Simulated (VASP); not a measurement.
# Mo2N in VASP: further runs

Runs on Mo2N. Level: PBE+D3(BJ). Tasks: single point.

Program: VASP 6.6.1. These are calculated values, not measurements. Logs are shortened: lines on timing, memory, paths and dates and some standing lists are left out, and cuts for length are marked.

## (1) The slab as given

The cell holds a slab with vacuum, 3 atoms: a = 2.772 Å, b = 2.772 Å, c = 30.000 Å, α = 90.00°, β = 90.00°, γ = 120.00°.

The cell was built by a generator and needn't be a form met in nature.

## (2) Single point, PBE+D3(BJ)

File INCAR:

```
ALGO = Fast ; DIPOL = 0.5 0.5 0.500
EDIFF = 1E-6 ; ENCUT = 520
GGA = PE ; IDIPOL = 3
ISIF = 2 ; ISMEAR = 0
IVDW = 12 ; LASPH = T
LCHARG = T ; LDIPOL = T
LELF = T ; LREAL = F
LVACPOTAV = T ; LVHAR = T
LWAVE = F ; NBANDS = 24
NELM = 100 ; PREC = Accurate
SIGMA = 0.1
```

File KPOINTS:

```
k-points
0
Gamma
  18 18 1
```

File POSCAR:

```
Mo2N
1.0
    2.7716717729      0.0000000000      0.0000000000
   -1.3858358865      2.4003381663      0.0000000000
    0.0000000000      0.0000000000     30.0000000000
Mo N
2 1
Direct
    0.3333333333      0.6666666667      0.5470145632
    0.6666666667      0.3333333333      0.4529854368
    0.0000000000      0.0000000000      0.5000000000
```

Potentials or basis: VASP PAW PBE potentials, release 64 (Mo_sv, N).

Started as:

```console
> cat potpaw_PBE.64/Mo_sv/POTCAR potpaw_PBE.64/N/POTCAR > POTCAR
> mpirun -np 1 vasp_std > vasp.out
```

OUTCAR:

```text
EDIFF = 1E-6
   ENCUT = 520
   GGA = PE
   ISIF = 2
   ISMEAR = 0
   IVDW = 12
   LASPH = T
   LREAL = F
   NELM = 100
   PREC = Accurate
 IVDW          = 12

 ion  position               nearest neighbor table
   1  0.333  0.667  0.547-   3 2.13   3 2.13   3 2.13   2 3.24   2 3.24   2 3.24
   2  0.667  0.333  0.453-   3 2.13   3 2.13   3 2.13   1 3.24   1 3.24   1 3.24
   3  0.000  0.000  0.500-   1 2.13   2 2.13   2 2.13   1 2.13   2 2.13   1 2.13

  LATTYP: Found a hexagonal cell.
 ALAT       =     2.7716717729
 C/A-ratio  =    10.8237924466

  Lattice vectors:

 A1 = (   2.7716717729,   0.0000000000,   0.0000000000)
 A2 = (  -1.3858358865,   2.4003381663,   0.0000000000)
 A3 = (   0.0000000000,   0.0000000000,  30.0000000000)

Analysis of symmetry for initial positions (statically):
=====================================================================
 Subroutine PRICEL returns:
 Original cell was already a primitive cell.

 Routine SETGRP: Setting up the symmetry group for a
 hexagonal supercell.

 Subroutine GETGRP returns: Found 12 space group operations
 (whereof 12 operations were pure point group operations)
 out of a pool of 24 trial point group operations.

The static configuration has the point symmetry D_3d.

Analysis of symmetry for dynamics (positions and initial velocities):
=====================================================================
 Subroutine PRICEL returns:
 Original cell was already a primitive cell.

 Routine SETGRP: Setting up the symmetry group for a
 hexagonal supercell.

 Subroutine GETGRP returns: Found 12 space group operations
 (whereof 12 operations were pure point group operations)
 out of a pool of 24 trial point group operations.

The dynamic configuration has the point symmetry D_3d.

 Subroutine INISYM returns: Found 12 space group operations
 (whereof 12 operations are pure point group operations),
 and found     1 'primitive' translations

----------------------------------------------------------------------------------------

                                     Primitive cell

  volume of cell :     199.5885

  direct lattice vectors                    reciprocal lattice vectors
     2.771671773  0.000000000  0.000000000     0.360793082  0.208303983  0.000000000
    -1.385835887  2.400338166  0.000000000     0.000000000  0.416607966  0.000000000
     0.000000000  0.000000000 30.000000000     0.000000000  0.000000000  0.033333333

  length of vectors
     2.771671773  2.771671773 30.000000000     0.416607966  0.416607966  0.033333333

  position of ions in fractional coordinates (direct lattice)
     0.333333333  0.666666667  0.547014563
     0.666666667  0.333333333  0.452985437
     0.000000000  0.000000000  0.500000000

  ion indices of the primitive-cell ions
   primitive index   ion index
                 1           1
                 2           2
                 3           3

----------------------------------------------------------------------------------------

 KPOINTS: k-points

Automatic generation of k-mesh.
 Grid dimensions read from file:
 generate k-points for:   18   18    1

 Generating k-lattice:

  Cartesian coordinates                     Fractional coordinates (reciprocal lattice)
     0.020044060  0.011572443  0.000000000     0.055555556  0.000000000  0.000000000
     0.000000000  0.023144887  0.000000000     0.000000000  0.055555556  0.000000000
     0.000000000  0.000000000  0.033333333     0.000000000  0.000000000  1.000000000

  Length of vectors
     0.023144887  0.023144887  0.033333333

  Shift w.r.t. Gamma in fractional coordinates (k-lattice)
     0.000000000  0.000000000  0.000000000

 Subroutine IBZKPT returns following result:
 ===========================================

 Found     37 irreducible k-points:

 Following reciprocal coordinates:
            Coordinates               Weight
  0.000000  0.000000  0.000000      1.000000
  0.055556  0.000000  0.000000      6.000000
  0.111111  0.000000  0.000000      6.000000
  0.166667  0.000000  0.000000      6.000000
  0.222222  0.000000  0.000000      6.000000
  0.277778  0.000000  0.000000      6.000000
[... 16 lines left out ...]
  0.333333  0.111111  0.000000     12.000000
  0.388889  0.111111  0.000000     12.000000
 [... further k-points ...]
   k-points           NKPTS =     37   k-points in BZ     NKDIM =     37   number of bands    NBANDS=     24
   number of dos      NEDOS =    301   number of ions     NIONS =      3
   total plane-waves  NPLWV = 129024
   dimension x,y,z NGX =    24 NGY =   24 NGZ =  224
   dimension x,y,z NGXF=    48 NGYF=   48 NGZF=  448
   ions per type =               2   1
   NGX,Y,Z   is equivalent  to a cutoff of  14.40, 14.40, 12.41 a.u.
   NGXF,Y,Z  is equivalent  to a cutoff of  28.79, 28.79, 24.83 a.u.
 SYSTEM =  unknown system
   PREC   = accura    normal or accurate (medium, high low for compatibility)
   ISTART =      0    job   : 0-new  1-cont  2-samecut
   ICHARG =      2    charge: 1-file 2-atom 10-const
   ISPIN  =      1    spin polarized calculation?
   LNONCOLLINEAR =      F non collinear calculations
   LSORBIT =      F    spin-orbit coupling
   LASPH  =      T    aspherical Exc in radial PAW
   ENCUT  =  520.0 eV  38.22 Ry    6.18 a.u.   5.15  5.15 55.78*2*pi/ulx,y,z
   NELM   =    100;   NELMIN=  2; NELMDL= -5     # of ELM steps
   EDIFF  = 0.1E-05   stopping-criterion for ELM
   LREAL  =      F    real-space projection
   EDIFFG = 0.1E-04   stopping-criterion for IOM
   NSW    =      0    number of steps for IOM
   IBRION =     -1    ionic relax: 0-MD 1-quasi-New 2-CG
   NFREE  =      0    steps in history (QN), initial steepest desc. (CG)
   ISIF   =      2    stress and relaxation
   ISYM   =      2    0-nonsym 1-usesym 2-fastsym
   POTIM  = 0.5000    time-step for ionic-motion
   TEBEG  =    0.0;   TEEND  =   0.0 temperature during run
   PSTRESS=    0.0 pullay stress
   NELECT =      33.0000    total number of electrons
   NUPDOWN=      -1.0000    fix difference up-down
   EMIN   =  10.00;   EMAX   =-10.00  energy-range for DOS
   EFERMI =   0.00;   METHOD = LEGACY
   ISMEAR =     0;   SIGMA  =   0.10  broadening in eV -4-tet -1-fermi 0-gaus
   EFERMI_NEDOS =   21; number of points for ismear=-14 and -15
   IALGO  =     68    algorithm
   IMIX   =      4    mixing-type and parameters
     AMIX     =   0.40;   BMIX     =  1.00
     AMIX_MAG =   1.60;   BMIX_MAG =  1.00
  volume/ion in A,a.u.               =      66.53       448.96
  Fermi-wavevector in a.u.,A,eV,Ry     =   0.898534  1.697982 10.984835  0.807363
  Thomas-Fermi vector in A             =   2.021255
   LORBIT       =      0    0 simple, 1 ext, 2 COOP (PROOUT), +10 PAW based schemes
   GGA     = PE    functional components
   LHFCALC =     F    Hartree Fock is set to
   AEXX    =    0.0000 exact exchange contribution
   IVDW    =    12    specifies the selected vdW correction
   LEPSILON=     F    determine dielectric tensor
   LRPA    =     F    only Hartree local field effects (RPA)
 non-spin polarized calculation
 RMM-DIIS sequential band-by-band and
 Gauss-broadening in eV      SIGMA  =   0.10
  energy-cutoff  :      520.00
  volume of cell :      199.59
 maximum number of plane-waves:      5407
 NGX is ok and might be reduce to    24
   NGX = 11   NGY = 11   NGZ =111

 number of electron      33.0000001 magnetization

 dipolmoment           0.000000      0.000000      0.000000 electrons x Angstroem

 Free energy of the ion-electron system (eV)
  ---------------------------------------------------
  ext. energy  EPLUGINS =         0.00000000
  ---------------------------------------------------
  free energy    TOTEN  =       -28.03196587 eV

  energy without entropy =      -28.01803204  energy(sigma->0) =      -28.02499895

 E-fermi :  -1.7988     XC(G=0):  -3.0983

 val. band max:       -1.7997476150   @ k =   0.1667   0.0556   0.0000
 cond. band min:      -1.7937054130   @ k =   0.2222   0.0000   0.0000
 fundamental gap:      0.0060422020
 Fermi energy:        -1.7987806697

 k-point     1 :       0.0000    0.0000    0.0000
  band No.  band energies     occupation
      1     -63.3695      2.00000
      2     -63.3428      2.00000
      3     -37.8133      2.00000
      4     -37.4869      2.00000
      5     -36.7318      2.00000
      6     -36.7318      2.00000
[... 16 lines left out ...]
     23       1.9520      0.00000
     24       1.9521      0.00000

 k-point     2 :       0.0556    0.0000    0.0000
  band No.  band energies     occupation
      1     -63.3636      2.00000
      2     -63.3373      2.00000
      3     -37.8046      2.00000
      4     -37.4823      2.00000
      5     -36.7721      2.00000
      6     -36.7604      2.00000
[... 16 lines left out ...]
     23       1.8479      0.00000
     24       1.9868      0.00000

 k-point     3 :       0.1111    0.0000    0.0000
  band No.  band energies     occupation
      1     -63.3465      2.00000
      2     -63.3213      2.00000
      3     -37.7798      2.00000
      4     -37.4692      2.00000
      5     -36.8868      2.00000
      6     -36.8708      2.00000
[... 16 lines left out ...]
     23       1.6603      0.00000
     24       2.0887      0.00000
[... 514 lines left out ...]
 k-point    23 :       0.3333    0.1111    0.0000
  band No.  band energies     occupation
      1     -63.1847      2.00000
      2     -63.1736      2.00000
      3     -37.8446      2.00000
      4     -37.7843      2.00000
      5     -37.4787      2.00000
      6     -37.3649      2.00000
[... 16 lines left out ...]
     23       3.4180      0.00000
     24       4.9547      0.00000

 k-point    24 :       0.3889    0.1111    0.0000
  band No.  band energies     occupation
      1     -63.1673      2.00000
      2     -63.1589      2.00000
      3     -37.9288      2.00000
      4     -37.8692      2.00000
      5     -37.4528      2.00000
      6     -37.3597      2.00000
[... 16 lines left out ...]
     23       4.4934      0.00000
     24       5.7802      0.00000

 [... further k-points ...]

------------------------ aborting loop because EDIFF is reached ----------------------------------------

 Edisp (eV)   -1.02310

 E8    (eV) :    -0.4733

  FORCE on cell =-STRESS in cart. coord.  units (eV):
  Direction    XX          YY          ZZ          XY          YZ          ZX
  --------------------------------------------------------------------------------------
  -------------------------------------------------------------------------------------
  Total       0.13033     0.13033     0.09172    -0.00000     0.00000    -0.00000
  in kB       1.04619     1.04619     0.73629    -0.00000     0.00000    -0.00000
  external pressure =        0.94 kB  Pullay stress =        0.00 kB

 VOLUME and BASIS-vectors are now :
 -----------------------------------------------------------------------------
  energy-cutoff  :      520.00
  volume of cell :      199.59
      direct lattice vectors                 reciprocal lattice vectors
     2.771671773  0.000000000  0.000000000     0.360793082  0.208303983  0.000000000
    -1.385835887  2.400338166  0.000000000     0.000000000  0.416607966  0.000000000
     0.000000000  0.000000000 30.000000000     0.000000000  0.000000000  0.033333333

 POSITION                                       TOTAL-FORCE (eV/Angst)
 -----------------------------------------------------------------------------------
     -0.00000      1.60023     16.41044         0.000000     -0.000000      0.043676
      1.38584      0.80011     13.58956        -0.000000      0.000000     -0.043676
      0.00000      0.00000     15.00000        -0.000000      0.000000      0.000000
 -----------------------------------------------------------------------------------
    total drift:                                0.000000     -0.000000      0.000000

  FREE ENERGIE OF THE ION-ELECTRON SYSTEM (eV)
  ---------------------------------------------------
  free  energy   TOTEN  =       -29.0550633007 eV

  energy  without entropy=      -29.0411294739  energy(sigma->0) =      -29.04809639

 vacuum level on the upper side and lower side of the slab         3.285         3.285
```

It took 4.9 min on 1 thread of Intel Xeon Platinum 8488C (Sapphire Rapids), shared host; peak memory 0.45 GiB.

What came out:

| Quantity | Value |
| --- | --- |
| Free energy | -29.0551 eV |
| Largest force | 0.044 eV/Å |
| Band gap on the k mesh | none (metal or under the smearing width) |
| Dispersion energy per atom | -0.341 eV |
| Work function of the upper face | 5.08 eV |
| Work function of the lower face | 5.08 eV |

Forces in eV/Å, atoms in the order of the input:
```
Mo   0.000  0.000  0.044
Mo   0.000  0.000 -0.044
N    0.000  0.000  0.000
```

Levels at points of the mesh, in eV from the Fermi level:
| k point | band 14 | band 15 | band 16 | band 17 | band 18 | band 19 |
| --- | --- | --- | --- | --- | --- | --- |
| (0.00, 0.00, 0.00) | -1.20 | -1.20 | -1.02 | -0.99 | -0.53 | 0.43 |
| (0.50, 0.00, 0.00) | -2.07 | -0.79 | 0.40 | 1.01 | 1.04 | 2.29 |

[end of part 1 of 2]
